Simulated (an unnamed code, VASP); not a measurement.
## TePtSe (1T-PtSeTe monolayer) in two plane-wave programs

Aim: how closely do two programs agree when they are given the same cell, functional and k mesh? Of the first pair: The structure shown is the start of the unnamed-code relaxation below; VASP solves that cell, so the two are compared at the walk's first step.

Main program and level: unnamed code; plane waves, with VASP 6.6.1 beside it; PBE with D3(BJ).

### 1. The starting structure

The cell holds 3 atoms: 1 Te, 1 Pt and 1 Se. Cell: a = 3.885 Å, b = 3.885 Å, c = 28.465 Å, α = 90.0°, β = 90.0°, γ = 120.0°. Vacuum lies along c. The height across the vacuum is the one that the program set for its solve, not the one typed.

### 2. The unnamed code: relaxation, PBE with D3(BJ)

The unnamed code runs on its default PAW (the set named soft_2) files.

The two programs are compared at the cell with which this relaxation starts, whose forces are those of its first step.

input.yaml

```yaml
crystal:
  lattice:
    - [3.885, 0.0, 0.0]
    - [-1.9425, 3.3645086937, 0.0]
    - [0.0, 0.0, 20.3323254811]
  atoms:
    - { symbol: Te, position: [0.6666666667, 0.3333333333, 0.4426448912] }
    - { symbol: Pt, position: [0.0, 0.0, 0.5096184016] }
    - { symbol: Se, position: [0.3333333333, 0.6666666667, 0.5573551088] }
  periodic: [true, true, false]
kpoints:
  mp_grid: { grid: [12, 12, 1] }
hamiltonian:
  xc: pbe
  dispersion: d3bj
scf:
  occupations: { method: fermi_dirac, width: 0.05 }
  convergence: { dr2_threshold: 1.0e-09 }
relax:
  f_tol: 0.004
  max_steps: 90
  cell: {}
output:
  write_potential: true
  write_density: true
  volumetric_format: npy
```

Run with:

```
$ dft run input.yaml --threads 2 --pin off --max-ram 3072MiB --backend cpu --events-out ev --progress --plain --runs-dir out
```

Numbers of over 12 decimals in the logs are rounded to 6 here.

Log:

```text
Warning: crystal.periodic: the lattice vector that does not repeat stood 0.000° off the slab's normal, 20.332 Å along it as the deck builds it. The run solves the slab on a vector along the normal, 28.465 Å long, with every atom where it was (on the deck's vector they left 18.00 Å outside them, and the widest stretch free of ions among them is 1.36 Å). A fractional position that the run reports is one of the run's ce [...]
Warning: relax.cell: scf.convergence.dr2_threshold = 1e-9 eV is looser than the 1.97256488699e-10 eV advised for a relaxation that steers and ends on the stress (1e-10 eV for each atom of the cell: 3, times the square of relax.cell.stress_2d_tol = 0.05 N/m over 12.3 Å (the atoms' height at the walk's start and 5 Å past either face), 4.054e-2 GPa, over a crystal's default 0.05). What an SCF threshold leaves in a stress goes as its square root, and in the free energy as the threshold itself, and one threshold admits the most on a small cell: [figures from the program's tests cut] Set scf.convergence.dr2_threshold to 1.97256488699e-10 eV or tighter. [rest of the remark cut]
crystal.periodic: the lattice vector that does not repeat stood 0.000° off the slab's normal, 20.332 Å along it as the deck builds it. The run solves the slab on a vector along the normal, 28.465 Å long, with every atom where it was (on the deck's vector they left 18.00 Å outside them, and the widest stretch free of ions among them is 1.36 Å). A fractional position that the run reports is one of the run's cell, which [...]
Engine: dft, aarch64-unknown-linux-gnu
Pseudopotentials: kind: paw
Pseudopotential: Te, paw, valence charge 16, recommended cutoff 420 eV (normal), Te.paw
Pseudopotential: Pt, paw, valence charge 18, recommended cutoff 420 eV (normal), Pt.paw
Pseudopotential: Se, paw, valence charge 16, recommended cutoff 420 eV (normal), Se.paw
Functional definition: PBE
  parameter kappa = 0.804
  parameter beta = 0.066725
  exchange = pbe_x(kappa = kappa, mu = beta*pi^2/3)
  correlation = pbe_c(beta = beta)
Crystal: 3 atoms, lattice volume = 372.065 Å³
Basis set: ecut = 420 eV, 7367 PW (Γ), exchange–correlation on 54×54×384 points (8 copies of the dense FFT grid, shifted against one another)
Bands: 30, of which v1, the nominal top of the filled ones, is band 25 counted from 1 (24 counted from 0)
Symmetry: 6 space group operations
[...]
SCF iter   2: F=—  HF=-24974.062222 eV  |F-HF|=—  |Δ(HF+E_count)|=   8.43e-6  Δρ=2.07e-4  dr2=3.27e-4  ethr=5.36e-7  ⟨swp⟩=2.6  Hψ=875  notcnv=0
SCF iter   3: F=—  HF=-24974.062184 eV  |F-HF|=—  |Δ(HF+E_count)|=   3.76e-5  Δρ=1.10e-4  dr2=7.84e-5  ethr=5.36e-7  ⟨swp⟩=2.7  Hψ=767  notcnv=0
SCF iter   4: F=—  HF=-24974.062179 eV  |F-HF|=—  |Δ(HF+E_count)|=   5.23e-6  Δρ=7.33e-5  dr2=5.51e-5  ethr=1.57e-7  ⟨swp⟩=2.7  Hψ=802  notcnv=0
SCF iter   5: F=—  HF=-24974.062184 eV  |F-HF|=—  |Δ(HF+E_count)|=   4.35e-6  Δρ=3.58e-5  dr2=1.15e-5  ethr=1.10e-7  ⟨swp⟩=1.6  Hψ=669  notcnv=0
SCF iter   6: F=—  HF=-24974.062184 eV  |F-HF|=—  |Δ(HF+E_count)|=   9.38e-8  Δρ=8.71e-6  dr2=5.87e-7  ethr=2.30e-8  ⟨swp⟩=1.9  Hψ=727  notcnv=0
SCF iter   7: F=—  HF=-24974.062296 eV  |F-HF|=—  |Δ(HF+E_count)|=   1.13e-4  Δρ=1.34e-6  dr2=7.78e-9  ethr=1.17e-9  ⟨swp⟩=2.8  Hψ=884  notcnv=0
SCF iter   8: F=-24974.062296 eV  HF=-24974.062296 eV  |F-HF|=7.93e-10  |Δ(HF+E_count)|=   7.84e-9  Δρ=3.17e-7  dr2=2.62e-10  ethr=2.00e-12  ⟨swp⟩=10.8  Hψ=5051  notcnv=0
SCF 4 converged in 8 iterations: F = -24974.062296 eV  dr2 = 2.62e-10
relax step   4: F+E_penalty+E_count = -24974.06229648 eV  Δ(F+E_penalty+E_count) = -1.147e-3 eV  max|allowed force component| = 2.267e-2 eV/Å  Δτ_max = 0.0058 Å  P = -0.071 N/m  Ω = 365.050 Å³  energy of the carried Pulay correction = +3.328e-4 eV  fix = [c, alpha, beta]  reactions: c -0.000 N/m  (8 SCF iters, accepted)
[...]
relax step   5: F+E_penalty+E_count = -24974.06235989 eV  Δ(F+E_penalty+E_count) = -6.342e-5 eV  max|allowed force component| = 3.585e-3 eV/Å  Δτ_max = 0.0010 Å  P = -0.005 N/m  Ω = 364.680 Å³  energy of the carried Pulay correction = +3.505e-4 eV  fix = [c, alpha, beta]  reactions: c -0.000 N/m  (7 SCF iters, accepted)
[...]
relax step   6: F+E_penalty+E_count = -24974.06203689 eV  Δ(F+E_penalty+E_count) = +3.230e-4 eV  max|allowed force component| = 3.506e-3 eV/Å  Δτ_max = 0.0000 Å  P = -0.006 N/m  Ω = 364.680 Å³  fix = [c, alpha, beta]  reactions: c -0.000 N/m  stress off target by 6.37e-3 N/m on what of the cell is left free  SCF on the basis re-selected at this cell (its energy is not comparable with the rows above)  (6 SCF iters)
basis re-selected at this cell: Δ(F+E_penalty+E_count) = +3.230e-4 eV, ΔP = -0.001 N/m vs the last step (what re-selecting the basis moved, of the pressure what is left beyond the Pulay correction that the steps carried, after the strain that the cell walked since its last selection, with what the two solves' SCF thresholds leave and, on support functions, any second-order correction that the steps lacked; it is no m [...]
SCF converged after 6 iterations
Free energy (F): -24974.062037 eV
Harris-Foulkes:  -24974.062037 eV  (|F-HF|=1.49e-10)
Internal energy: -24974.062027 eV  (E = F + TS)
E sigma→0 (E₀):  -24974.062032 eV
Entropy (-TS):   -0.000010 eV (-0.003 meV/atom)
Fermi energy:    -4.696813 eV
--- Per-component energies (eV) ---
  E_band       = -1720.036630
  E_kinetic    = 936.346758
  E_local      = -106932.131075  (includes V_loc(G=0)·N_el)
  E_nonlocal   = -706.170065
  E_hartree    = 52969.167910
  E_xc         = -490.116071
  E_vxc        = -504.898832  (∫ρ·V_xc dr)
  E_paw        = -16028.622290  (= ΣΔE_a)
  E_vpaw       = -451.517708  (= ΣTr[D̂ρ^β])
  E_aug_tail   = -0.000594  (compensation charges beyond the density's cutoff)
  E_ewald      = 45278.427764
  E_disp       = -0.964364  (pairwise vdW)
  E_smearing   = -0.000010  (= −TS)
  E_closure    = 0.000000  (closes the sum)
  Σ components = -24974.062037   (vs F -24974.062037, Δ=0.00e0)
--- Forces (eV/Å), atoms counted from 1 ---
  atom   1  Te     0.00000000     0.00000000     0.00094131
  atom   2  Pt     0.00000000    -0.00000000     0.00256384
  atom   3  Se    -0.00000000    -0.00000000    -0.00350624
  max |Σ_I F_I| component: 1.09e-6 eV/Å
--- 2D stress c σ (N/m, compression-positive) ---
       -0.006372      -0.000000       0.000000
       -0.000000      -0.006372      -0.000000
        0.000000      -0.000000      -0.000000
  P = ½ c Tr σ = -0.0064 N/m
--- Band table (eV; the first three rows and the last of 19) ---
  k-point 0: bands = [... 21 lower, -6.9369, -5.8160, -5.1564, -5.1564, -2.4563, -2.4563, -1.3486, -0.3509, ... 1 higher]
  k-point 1: bands = [... 21 lower, -7.0721, -5.7504, -5.3099, -5.1867, -2.9976, -2.5808, -1.1239, -0.1773, ... 1 higher]
  k-point 2: bands = [... 21 lower, -7.4247, -5.7770, -5.3982, -5.3393, -3.8736, -2.7990, -0.6874, 0.1168, ... 1 higher]
  k-point 18: bands = [... 21 lower, -8.1191, -7.5107, -6.6128, -6.4400, -4.1871, -3.4301, -0.2051, 1.5915, ... 1 higher]
  the weakly bound empty levels are not read free of the cell's end (no_gap_told)
--- Relaxed structure (5 steps of the walk, 5 accepted, 1 SCFs on fresh bases) ---
  F+E_penalty+E_count = -24974.06203689 eV   max|allowed force component| = 3.506e-3 eV/Å   (the final SCF, on the basis selected at the relaxed cell)
  cell:  # Å, volume = 364.6797 Å³
    - [3.846250, -2.868060500903065e-18, 0]
    - [-1.923125, 3.330950, 0]
    - [0, 0, 28.464651]
  atoms:
    - { symbol: Te, position: [0.666667, 0.333333, 0.310700] }
    - { symbol: Pt, position: [-1.6902951466818902e-18, 0, 0.360904] }
    - { symbol: Se, position: [0.333333, 0.666667, 0.406718] }
```

Wall time 2 min (2 threads of Arm Neoverse N1, shared host).

Reading the cycles: dr2 is the Hartree energy of the density residual (eV), the measure of convergence; HF is the Harris–Foulkes estimate of the energy, which meets the free energy F at convergence.

### 3. VASP: single point, PBE with D3(BJ), start cell, pair 1

The same cell, functional, mesh and smearing now go to VASP, with its own data sets.

Lines of VASP's logs that name or quote its potential files are left out.

INCAR

```
SYSTEM = TePtSe
PREC = Accurate
ENCUT = 400
EDIFF = 1E-06
NELM = 120
ISMEAR = -1
SIGMA = 0.05
LREAL = .FALSE.
ALGO = Normal
GGA = PE
IVDW = 12
NBANDS = 17
LASPH = .TRUE.
LORBIT = 11
LWAVE = .FALSE.
LCHARG = .FALSE.
ISIF = 2
LDIPOL = .TRUE.
IDIPOL = 3
DIPOL = 0.5 0.5 0.359
LVHAR = .TRUE.
GGA_COMPAT = .FALSE.
EFERMI = MIDGAP
NELMDL = -8
```

POSCAR

```
TePtSe
1.0
    3.8850000000      0.0000000000      0.0000000000
   -1.9425000000      3.3645090000      0.0000000000
    0.0000000000      0.0000000000     28.4646510000
Te Pt Se
1 1 1
Direct
    0.6666666667      0.3333333333      0.3161816388
    0.0000000000      0.0000000000      0.3640208693
    0.3333333333      0.6666666667      0.3981192322
```

KPOINTS

```
Automatic mesh
0
Gamma
12 12 1
0 0 0
```

The projector-augmented-wave data sets are Te, Pt and Se (PBE family, release 64).

Run with:

```
$ mpirun -np 1 vasp_std
```

Log:

```text
[banner, memory and clock lines left out]
running    1 mpi-ranks, on    1 nodes
 distrk:  each k-point on    1 cores,    1 groups
 distr:  one band on    1 cores,    1 groups

 POSCAR found type information on POSCAR TePtSe
 POSCAR found :  3 types and       3 ions
 LDA part: xc-table for (Slater+PW92), standard interpolation
 POSCAR, INCAR and KPOINTS ok, starting setup
 FFT: planning ... GRIDC
 FFT: planning ... GRID_SOFT
 FFT: planning ... GRID
 WAVECAR not read
 entering main loop
       N       E                     dE             d eps       ncg     rms          rms(c)
DAV:   1     0.162015699307E+03    0.16202E+03   -0.58509E+03   646   0.728E+02
DAV:   2     0.358405799763E+01   -0.15843E+03   -0.15142E+03  1114   0.145E+02
DAV:   3    -0.137379499323E+02   -0.17322E+02   -0.17240E+02   810   0.628E+01
DAV:   4    -0.139929403993E+02   -0.25499E+00   -0.25471E+00   908   0.921E+00
DAV:   5    -0.139980998873E+02   -0.51595E-02   -0.51591E-02  1000   0.121E+00
DAV:   6    -0.139981695849E+02   -0.69698E-04   -0.69697E-04   966   0.107E-01
DAV:   7    -0.139981706875E+02   -0.11026E-05   -0.11027E-05   985   0.139E-02
DAV:   8    -0.139981706992E+02   -0.11715E-07   -0.11568E-07   759   0.140E-03    0.144E+01
DAV:   9    -0.134173110186E+02    0.58086E+00   -0.38727E+00   882   0.170E+01    0.897E+00
DAV:  10    -0.133573803400E+02    0.59931E-01   -0.11914E+00   824   0.101E+01    0.328E+00
DAV:  11    -0.132872720605E+02    0.70108E-01   -0.17706E-01   810   0.408E+00    0.621E-01
DAV:  12    -0.132855237059E+02    0.17484E-02   -0.30383E-02   861   0.121E+00    0.240E-01
DAV:  13    -0.132856769538E+02   -0.15325E-03   -0.13263E-03   845   0.241E-01    0.202E-01
DAV:  14    -0.132858175088E+02   -0.14056E-03   -0.74710E-04   841   0.137E-01    0.427E-02
DAV:  15    -0.132858186345E+02   -0.11257E-05   -0.84334E-05   910   0.524E-02    0.306E-02
DAV:  16    -0.132858376048E+02   -0.18970E-04   -0.12056E-05   820   0.196E-02    0.161E-02
DAV:  17    -0.132858558224E+02   -0.18218E-04   -0.56910E-06   823   0.159E-02    0.834E-03
DAV:  18    -0.132858715882E+02   -0.15766E-04   -0.17755E-06   637   0.748E-03    0.287E-03
DAV:  19    -0.132858851214E+02   -0.13533E-04   -0.14256E-06   669   0.514E-03    0.259E-03
DAV:  20    -0.132858928657E+02   -0.77442E-05   -0.64689E-07   664   0.253E-03    0.209E-03
DAV:  21    -0.132858963271E+02   -0.34614E-05   -0.17264E-07   635   0.140E-03    0.109E-03
DAV:  22    -0.132858990201E+02   -0.26930E-05   -0.10983E-07   620   0.948E-04    0.204E-04
DAV:  23    -0.132859002770E+02   -0.12569E-05   -0.31934E-08   649   0.537E-04    0.238E-04
DAV:  24    -0.132859012148E+02   -0.93778E-06   -0.21523E-08   630   0.388E-04
   1 F= -.14258611E+02 E0= -.14258466E+02  d E =-.289389E-03
```

Hardware: 1 MPI rank of Intel Xeon Platinum 8375C at 2.90GHz (Ice Lake), shared host.

(Continued in part 2 of 2.)

[Lines on the potential files, build, host, timing and source positions are cut from VASP's logs without a mark.]

[Logs are printed without paths, hosts, clocks, repeated set-up lines and the standing remarks that a program may print on its own settings, such as how far it seeks lower states.]

[Hosts, paths, dates, database ids (printed as entryN), source tags and the programs' standing remarks are cut or masked in the printed files.]

[VASP runs that did not converge can be left out without a line of their own.]
